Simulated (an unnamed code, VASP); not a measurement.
# Te2Mo: VASP beside the unnamed code, part 2 of 2

Wanted: the spread between two codes on one cell, functional and k mesh. The cell is taken from a series of runs on this material, whose earlier steps may have relaxed, scaled, displaced or heated it; both programs get it as it stands.

VASP 6.6.1 and the unnamed code.

So far: Set-up; VASP: zone-centre phonons, PBEsol.

## 3. The unnamed code: zone-centre phonons, PBEsol

Level of this step: the unnamed code beside VASP: Kohn-Sham DFT, plane waves, PBEsol (unnamed code).

The unnamed code runs on its PAW soft_1 files.

The same cell, functional, mesh and smearing now go to the unnamed code, which takes its cutoff from its data sets.

File input.yaml:

```yaml
crystal:
  lattice:
    - [3.3610107705, 0.0, 0.0]
    - [-1.6805053853, 2.9701231731, 0.0]
    - [0.0, 0.0, 30.424]
  atoms:
    - { symbol: Mo, position: [0.0, 0.0, 0.328687878] }
    - { symbol: Te, position: [0.3312066693, 0.6624133386, 0.3904760147] }
    - { symbol: Te, position: [0.6687933307, 0.3375866614, 0.2668997413] }
  periodic: [true, true, false]
kpoints:
  mp_grid: { grid: [15, 15, 1] }
hamiltonian:
  xc: pbesol
  pseudopotentials: { kind: paw, paw: { folder: soft_1 }, xc_functional: pbe }
scf:
  occupations: { method: methfessel_paxton, width: 0.2 }
output:
  eigenvalues: true
phonons:
  method: dfpt
```

Started as:

```sh
$ dft run input.yaml --threads 4 --pin off --max-ram 16384MiB --backend cpu --events-out ev --progress --plain --runs-dir out
```

Numbers of over 12 decimals in the logs are rounded to 6 here.

The log of the run:

```text
Warning: crystal.symmetry: narrowed to the stabiliser of the run's FFT grids — unitary ops 4 → 2. A phonons.method: dfpt run fills in the rows of the dynamical matrix that it does not solve by its symmetry operations, which is exact only for operations that map its FFT grids onto themselves: filled in by any other, the frequencies could depend on the order in which like atoms are typed, or, by more than the grids' own error, on where the crystal sits among the grids' points. Excluded: 2 operations. The run can therefore solve more perturbations, solve them on more k-points, or both, and cost more. [rest of the remark cut]
Engine: dft, aarch64-unknown-linux-gnu
Pseudopotentials: kind: paw
Pseudopotential: Mo, paw, valence charge 14, recommended cutoff 420 eV (normal), soft_1/Mo.paw
Pseudopotential: Te, paw, valence charge 16, recommended cutoff 420 eV (normal), soft_1/Te.paw
Functional definition: PBEsol
  exchange = pbesol_x
  correlation = pbesol_c
Crystal: 3 atoms, lattice volume = 303.711 Å³
Basis set: ecut = 420 eV, 5957 PW (Γ), exchange–correlation on 48×48×432 points (8 copies of the dense FFT grid, shifted against one another)
Bands: 28, of which v1, the nominal top of the filled ones, is band 23 counted from 1 (22 counted from 0)
Symmetry: 4 space group operations
k-points: 64 of 225 (irreducible under 2 space group operations, time reversal used)
Non-local potential: Mo, projectors of the file, l = 0: 3, l = 1: 2, l = 2: 2, l = 3: 1
Non-local potential: Te, projectors of the file, l = 0: 2, l = 1: 2, l = 2: 2, l = 3: 1
PAW form: soft (Blöchl's): semilocal exchange-correlation on the pseudo side does not see the compensation charge
PAW frozen core: Mo, regenerated for the run's functional, and the local potential with it (the file was generated under x = pbe(κ = 0.804, μ = 0.219515), c = pbe(β = 0.066725))
PAW frozen core: Te, regenerated for the run's functional, and the local potential with it (the file was generated under x = pbe(κ = 0.804, μ = 0.219515), c = pbe(β = 0.066725))
PAW one-centre angular grid: Mo, 590 points (default); XC on 64 Gauss nodes
PAW one-centre angular grid: Te, 590 points (default); XC on 64 Gauss nodes
Initial density: superposition of atomic densities (neutral atoms: chi_scale 0, normalization atom)
Initial wavefunctions: pseudopotential atomic-orbital guess
Functional: x = pbesol(κ = 0.804, μ = 0.123457), c = pbesol(β = 0.046)
SCF iter   1: F=—  HF=-18701.687312 eV  |F-HF|=—  |Δ(HF+E_count)|=         —  Δρ=2.34e-2  dr2=2.31e0  ethr=3.10e-3  ⟨swp⟩=16.0  Hψ=13803  notcnv=0
preconditioner: auto → LDOS  [metal: Δε(μ)=0.026 eV  Ē_g=7.800 eV  σ=0.200 eV  W_gap=0.11  n_scr=18 (ndim 8)  ℏωp=9.0 eV  f_vac=0.734  D(μ)=0.64/eV (n_scr^D=4)  β→1.0]
SCF iter   2: F=—  HF=-18701.734557 eV  |F-HF|=—  |Δ(HF+E_count)|=   4.72e-2  S|Δr|=    0.00e0  Δρ=2.57e-2  dr2=3.00e0  ethr=3.10e-3  ⟨swp⟩=4.4  Hψ=5110  notcnv=0  defer=8
SCF iter   3: F=—  HF=-18700.980523 eV  |F-HF|=—  |Δ(HF+E_count)|=   7.54e-1  S|Δr|=    0.00e0  Δρ=3.59e-3  dr2=6.87e-2  ethr=3.10e-3  ⟨swp⟩=3.9  Hψ=5047  notcnv=0  defer=11
SCF iter   4: F=—  HF=-18700.968551 eV  |F-HF|=—  |Δ(HF+E_count)|=   1.20e-2  S|Δr|=    0.00e0  Δρ=8.68e-4  dr2=1.05e-2  ethr=1.49e-4  ⟨swp⟩=2.8  Hψ=3188  notcnv=0  defer=6
SCF iter   5: F=—  HF=-18700.966725 eV  |F-HF|=—  |Δ(HF+E_count)|=   1.83e-3  S|Δr|=    0.00e0  Δρ=2.34e-4  dr2=2.12e-4  ethr=2.28e-5  ⟨swp⟩=4.0  Hψ=3916  notcnv=0  defer=6
SCF iter   6: F=—  HF=-18700.966789 eV  |F-HF|=—  |Δ(HF+E_count)|=   6.40e-5  S|Δr|=    0.00e0  Δρ=5.84e-5  dr2=8.03e-6  ethr=4.61e-7  ⟨swp⟩=3.0  Hψ=3521  notcnv=0  defer=6
SCF iter   7: F=—  HF=-18700.966796 eV  |F-HF|=—  |Δ(HF+E_count)|=   6.71e-6  S|Δr|=    0.00e0  Δρ=1.40e-5  dr2=3.56e-7  ethr=1.75e-8  ⟨swp⟩=3.3  Hψ=3971  notcnv=0  defer=6
SCF iter   8: F=—  HF=-18700.966787 eV  |F-HF|=—  |Δ(HF+E_count)|=   8.58e-6  S|Δr|=    0.00e0  Δρ=3.21e-6  dr2=2.99e-8  ethr=7.75e-10  ⟨swp⟩=3.5  Hψ=4021  notcnv=0  defer=6
SCF iter   9: F=—  HF=-18700.966787 eV  |F-HF|=—  |Δ(HF+E_count)|=   1.65e-8  S|Δr|=    0.00e0  Δρ=7.80e-7  dr2=2.54e-9  ethr=6.50e-11  ⟨swp⟩=4.0  Hψ=4497  notcnv=0  defer=6
SCF iter  10: F=—  HF=-18700.966787 eV  |F-HF|=—  |Δ(HF+E_count)|=  8.11e-10  S|Δr|=    0.00e0  Δρ=1.47e-7  dr2=5.93e-11  ethr=5.52e-12  ⟨swp⟩=3.6  Hψ=4229  notcnv=0  defer=6
SCF iter  11: F=-18700.966787 eV  HF=-18700.966787 eV  |F-HF|=3.64e-12  |Δ(HF+E_count)|=   1.56e-9  S|Δr|=    0.00e0  Δρ=5.37e-8  dr2=8.73e-12  ethr=1.00e-12  ⟨swp⟩=18.0  Hψ=15211  notcnv=0
SCF 1 converged in 11 iterations: F = -18700.966787 eV  dr2 = 8.73e-12
  greatest PAW one-centre occupation: 0.998 electrons in one spin orbital (limit 2), on the Mo atom at site 0 (counted from 0), in its partial waves of l = 0
DFPT response loops at Γ: preconditioner auto → none (partly filled bands, converged f_vac=0.739); β = 0.50; Broyden in place of MSR1
SCF converged after 11 iterations
Stability not checked: this state was not tested for a lower state beside it, because cold or Methfessel-Paxton smearing, or corrected tetrahedra, fill the levels in a way that the test cannot read (fill_not_monotonic; see scf.lower_state_search)
Free energy (F): -18700.966787 eV
Harris-Foulkes:  -18700.966787 eV  (|F-HF|=3.64e-12)
Internal energy: -18700.973154 eV  (E = F + TS)
E sigma→0 (E₀):  -18700.968379 eV
Entropy (-TS):   0.006367 eV (2.122 meV/atom)
Fermi energy:    -4.250900 eV
Step filling:    the computed levels leave a gap of 0.0169 eV = 0.1 smearing widths at the electron count; against every level under it full and every level over it empty, smearing changes F+E_penalty+E_count by +2.386 meV and its σ→0 estimate by +0.794 meV
--- Per-component energies (eV) ---
  E_band       = -1362.539923
  E_kinetic    = 770.194614
  E_local      = -113262.826647  (includes V_loc(G=0)·N_el)
  E_nonlocal   = 289.166293
  E_hartree    = 56110.233386
  E_xc         = -418.977685
  E_vxc        = -423.994000  (∫ρ·V_xc dr)
  E_paw        = -12343.044331  (= ΣΔE_a)
  E_vpaw       = -955.547391  (= ΣTr[D̂ρ^β])
  E_aug_tail   = 0.000217  (compensation charges beyond the density's cutoff)
  E_ewald      = 50153.322079
  E_core_change = 0.958922  (= ΣΔE_core)
  E_smearing   = 0.006367  (= −TS)
  E_closure    = 0.000000  (closes the sum)
  Σ components = -18700.966787   (vs F -18700.966787, Δ=0.00e0)
--- Band table (eV; the first three rows and the last of 64) ---
  k-point 0: bands = [... 19 lower, -6.4441, -5.8330, -4.9867, -4.8255, -2.4418, -2.2118, -0.6866 (-0.6891°), -0.4466, ... 1 higher]
  k-point 1: bands = [... 19 lower, -6.4111, -5.8268, -5.1091, -4.9005, -2.7753, -2.2061, -0.8675 (-0.8675°), -0.5885, ... 1 higher]
  k-point 2: bands = [... 19 lower, -6.3405, -5.9044, -5.4526, -5.0592, -3.3480, -2.2476, -1.7656, -0.5829, ... 1 higher]
  k-point 63: bands = [... 19 lower, -7.7587, -7.5124, -6.7629, -4.4982, -4.1292, -3.0722, -2.6267, -1.0557, ... 1 higher]
  ° read free of the cell's end (the report's vacuum.weakly_bound_levels)
--- Phonons (Γ-DFPT): 9 representative perturbations + reference, on 64 of 225 k-points (Σ response iterations 39) ---
  ASR residual: 8.700e-5 → 0.000e0 eV/Å²; symmetrization residual: 5.058e-5 eV/Å²
  The last average, over the group as it would stand without the narrowing to the FFT grids, took up to 1.504e-5 eV/Å² of the zone centre's force constants
  ASR residual per site (eV/Å²): 8.70e-5 4.03e-5 6.37e-5
  Γ frequencies (cm⁻¹): 0.00 0.00 0.00 112.24 113.09 164.50 181.09 185.23 247.93
  non-analytic LO–TO correction: not included (Born effective charges unavailable; polar crystals: no LO–TO splitting at Γ)
```

Elapsed: 2.6 min, on 4 threads of Arm Neoverse V1, shared host; peak memory 2 GiB.

The column dr2 measures how far the density is from self-consistency, as an energy; F and HF (Harris–Foulkes) agree once it is small.

## 4. Differences

Known differences besides the potentials themselves: the unnamed code cuts the interaction across the vacuum, VASP repeats the sheet without a dipole correction; the data sets hold 46 valence electrons in the unnamed code (on its PAW soft_1 files) and 26 in VASP; the cutoff is 420 eV in the unnamed code and 500 eV in VASP; the unnamed code makes its cores anew for this functional, VASP keeps those of its PBE data sets. Total energies have different zeros and are not compared.

Both answers:

| quantity | unnamed code | VASP | difference |
| --- | --- | --- | --- |
| optical mode 1 (cm⁻¹) | 112.2 | 112.2 | +0.03 % |
| optical mode 2 (cm⁻¹) | 113.1 | 113.1 | +0.01 % |
| optical mode 3 (cm⁻¹) | 164.5 | 165.0 | -0.28 % |
| optical mode 4 (cm⁻¹) | 181.1 | 181.2 | -0.05 % |
| optical mode 5 (cm⁻¹) | 185.2 | 185.1 | +0.05 % |
| optical mode 6 (cm⁻¹) | 247.9 | 250.7 | -1.10 % |

Modes are paired by rising frequency, not by their patterns, so a pair may set unlike modes beside each other; they are those without the splitting of longitudinal modes. Where the cell holds vacuum, a pressure given here is an average over it and none of the material.

## 5. What came out

| Property | Result |
| --- | --- |
| r.m.s. difference of the optical zone-centre modes, each program's sorted by frequency (zone-centre phonons, PBEsol) | 1.1 cm⁻¹ |
| difference in optical mode 6 (zone-centre phonons, PBEsol) | -1.1 % |

The r.m.s. difference of the optical zone-centre modes, each program's sorted by frequency is 1.1 cm⁻¹ (zone-centre phonons, PBEsol). The data sets hold unlike numbers of valence electrons (46 in the unnamed code and 26 in VASP), so part of the differences may come from the potentials. Among the rows given in per cent, the largest difference of the zone-centre phonons, PBEsol pair is in optical mode 6, -1.1 %. How closely two codes agree says nothing of how well the functional describes the real material.

[Lines on the potential files, build, host, timing and source positions are cut from VASP's logs without a mark.]

[Logs are printed without paths, hosts, clocks, repeated set-up lines and the standing remarks that a program may print on its own settings, such as how far it seeks lower states.]

[Hosts, paths, dates, database ids (printed as entryN), source tags and the programs' standing remarks are cut or masked in the printed files.]

[VASP runs that did not converge can be left out without a line of their own.]
